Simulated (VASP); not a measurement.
Method: MS2 meta-GGA, VASP's PBE PAW potentials (set 64) (plane waves; VASP).

A VASP calculation is set up with these files.

KPOINTS_OPT:
```
k-points along high-symmetry lines
10
Line-mode
Reciprocal
  0.000000   0.000000   0.000000 ! GAMMA
  0.500000   0.000000   0.500000 ! X

  0.500000   0.000000   0.500000 ! X
  0.625000   0.250000   0.625000 ! U

  0.375000   0.375000   0.750000 ! K
  0.000000   0.000000   0.000000 ! GAMMA

  0.000000   0.000000   0.000000 ! GAMMA
  0.500000   0.500000   0.500000 ! L

  0.500000   0.500000   0.500000 ! L
  0.500000   0.250000   0.750000 ! W

  0.500000   0.250000   0.750000 ! W
  0.500000   0.000000   0.500000 ! X
```

File POSCAR:
```
Li2S
1
    0.0000000000     2.8189963814     2.8189963814
    2.8189963814     0.0000000000     2.8189963814
    2.8189963814     2.8189963814    -0.0000000000
Li S
2 1
Direct
  0.2500000000   0.2500000000   0.2500000000
  0.7500000000   0.7500000000   0.7500000000
  0.0000000000   1.0000000000   1.0000000000
```

KPOINTS:
```
Regular mesh
0
gamma
  8 8 8
```

### INCAR
```
ALGO=Normal
EDIFF=1E-7
ENCUT=520
ISIF=2
ISMEAR=-5
LASPH=.True.
LCHARG=.False.
LEFG=.True.
LMIXTAU=.True.
LORBIT=11
LREAL=.False.
LWAVE=.False.
METAGGA=MS2
NEDOS=601
NELM=100
PREC=Accurate
SYSTEM=Li2S
```

POTCAR, in this order: Li_sv S (PBE.64 set). Program: vasp_std.

The resulting files:

OUTCAR:
```
 ion  position               nearest neighbor table
   1  0.250  0.250  0.250-   3 2.44   3 2.44   3 2.44   3 2.44
   2  0.750  0.750  0.750-   3 2.44   3 2.44   3 2.44   3 2.44
   3  0.000  0.000  0.000-   2 2.44   2 2.44   2 2.44   1 2.44   2 2.44   1 2.44   1 2.44   1 2.44
  LATTYP: Found a face centered cubic cell.
 ALAT       =     5.6379927628
 Subroutine PRICEL returns:
 Original cell was already a primitive cell.
 Subroutine GETGRP returns: Found 48 space group operations
The static configuration has the point symmetry O_h .
The dynamic configuration has the point symmetry O_h .
 Subroutine INISYM returns: Found 48 space group operations
 Subroutine IBZKPT returns following result:
 Found     29 irreducible k-points:

 Following reciprocal coordinates:
            Coordinates               Weight
  0.000000  0.000000  0.000000      1.000000
  0.125000  0.000000  0.000000      8.000000
  0.250000  0.000000  0.000000      8.000000
  0.375000  0.000000  0.000000      8.000000
  0.500000  0.000000  0.000000      4.000000
  0.125000  0.125000  0.000000      6.000000
  0.250000  0.125000  0.000000     24.000000
  0.375000  0.125000  0.000000     24.000000
...
```

File OSZICAR:
```
       N       E                     dE             d eps       ncg     rms          rms(c)
DAV:   1     0.256921874786E+02    0.25692E+02   -0.56446E+03   580   0.113E+03
DAV:   2    -0.195140813956E+02   -0.45206E+02   -0.43938E+02   762   0.191E+02
DAV:   3    -0.243760579181E+02   -0.48620E+01   -0.48496E+01   996   0.535E+01
DAV:   4    -0.245858919444E+02   -0.20983E+00   -0.20954E+00   870   0.113E+01
DAV:   5    -0.245914591065E+02   -0.55672E-02   -0.55667E-02   862   0.159E+00    0.657E+00
DAV:   6    -0.177768182872E+02    0.68146E+01   -0.20942E+00   584   0.182E+01    0.228E+00
DAV:   7    -0.188396046128E+02   -0.10628E+01   -0.96909E-01   588   0.112E+01    0.349E+00
DAV:   8    -0.187765975714E+02    0.63007E-01   -0.67488E-02   612   0.307E+00    0.275E+00
DAV:   9    -0.186965393100E+02    0.80058E-01   -0.18647E-01   586   0.614E+00    0.216E+00
DAV:  10    -0.185523906103E+02    0.14415E+00   -0.67441E-01   588   0.909E+00    0.591E-01
DAV:  11    -0.185326515372E+02    0.19739E-01   -0.30075E-02   710   0.264E+00    0.805E-01
DAV:  12    -0.185570952636E+02   -0.24444E-01   -0.52542E-02   588   0.384E+00    0.231E-01
DAV:  13    -0.185545065340E+02    0.25887E-02   -0.36370E-04   986   0.242E-01    0.231E-01
DAV:  14    -0.185560136090E+02   -0.15071E-02   -0.31683E-04   612   0.276E-01    0.287E-01
DAV:  15    -0.185907362338E+02   -0.34723E-01   -0.22501E-02   584   0.194E+00    0.407E-01
DAV:  16    -0.186063834694E+02   -0.15647E-01   -0.15552E-02   588   0.198E+00    0.254E-01
DAV:  17    -0.186087227934E+02   -0.23393E-02   -0.21016E-03   652   0.622E-01    0.178E-01
DAV:  18    -0.186088511922E+02   -0.12840E-03   -0.17730E-04   824   0.180E-01    0.175E-01
DAV:  19    -0.186087697280E+02    0.81464E-04   -0.80797E-05   600   0.137E-01    0.154E-01
DAV:  20    -0.186090841336E+02   -0.31441E-03   -0.34002E-04   584   0.266E-01    0.658E-02
DAV:  21    -0.186090820459E+02    0.20876E-05   -0.22120E-05   668   0.630E-02    0.636E-02
DAV:  22    -0.186090941327E+02   -0.12087E-04   -0.26270E-05   598   0.682E-02    0.385E-02
DAV:  23    -0.186091098993E+02   -0.15767E-04   -0.32449E-05   802   0.584E-02    0.832E-03
DAV:  24    -0.186091113068E+02   -0.14075E-05   -0.86948E-06   636   0.377E-02    0.210E-02
DAV:  25    -0.186091188575E+02   -0.75507E-05   -0.47113E-06   592   0.356E-02    0.123E-02
DAV:  26    -0.186091201017E+02   -0.12442E-05   -0.45804E-07   610   0.112E-02    0.107E-02
DAV:  27    -0.186091186457E+02    0.14560E-05   -0.40181E-07   606   0.106E-02    0.554E-03
DAV:  28    -0.186091173815E+02    0.12642E-05   -0.84449E-07   622   0.125E-02    0.758E-04
DAV:  29    -0.186091174331E+02   -0.51505E-07   -0.11618E-07   716   0.447E-03
   1 F= -.18609117E+02 E0= -.18609117E+02  d E =0.000000E+00
       N       E                     dE             ncg
       N       E                     dE             ncg
       N       E                     dE             ncg
```

File OUTCAR:
```
------------------------ aborting loop because EDIFF is reached ----------------------------------------
  FORCE on cell =-STRESS in cart. coord.  units (eV):
  Direction    XX          YY          ZZ          XY          YZ          ZX
  --------------------------------------------------------------------------------------
  Total       -0.0547101     -0.0547101     -0.0547101      0.0000000     -0.0000000      0.0000000
  in kB       -1.9564301     -1.9564301     -1.9564301      0.0000000     -0.0000000      0.0000000
  external PRESSURE =      -1.9564301 kB  Pullay stress =       0.0000000 kB
  volume of cell :       44.80
      direct lattice vectors                 reciprocal lattice vectors
     0.000000000  2.818996381  2.818996381    -0.177368089  0.177368089  0.177368089
     2.818996381  0.000000000  2.818996381     0.177368089 -0.177368089  0.177368089
     2.818996381  2.818996381  0.000000000     0.177368089  0.177368089 -0.177368089
 POSITION                                       TOTAL-FORCE (eV/Angst)
 -----------------------------------------------------------------------------------
      1.40950      1.40950      1.40950         0.000000      0.000000      0.000000
      4.22849      4.22849      4.22849        -0.000000     -0.000000     -0.000000
      0.00000      0.00000      0.00000        -0.000000     -0.000000     -0.000000
 -----------------------------------------------------------------------------------
    total drift:                                0.000000     -0.000000      0.000000
  FREE ENERGIE OF THE ION-ELECTRON SYSTEM (eV)
  ---------------------------------------------------
  free  energy   TOTEN  =       -18.6091174331 eV

  energy  without entropy=      -18.6091174331  energy(sigma->0) =      -18.60911743

 total charge

# of ion       s       p       d       tot
------------------------------------------
    1        2.023   0.042   0.000   2.065
    2        2.023   0.042   0.000   2.065
    3        1.282   2.530   0.000   3.812
--------------------------------------------------
tot          5.328   2.614   0.000   7.942

 Electric field gradients after diagonalization (V/A^2)
 (convention: |V_zz| > |V_xx| > |V_yy|)
----------------------------------------------------------------------
 ion       V_xx      V_yy      V_zz     asymmetry (V_yy - V_xx)/ V_zz
----------------------------------------------------------------------
   1      -0.005    -0.005     0.011       0.000
   2      -0.005    -0.005     0.011       0.000
   3       0.000     0.000    -0.001       0.000
```
(Selected blocks of OUTCAR.)

The compound is Li2S in the antifluorite structure. It was relaxed first.
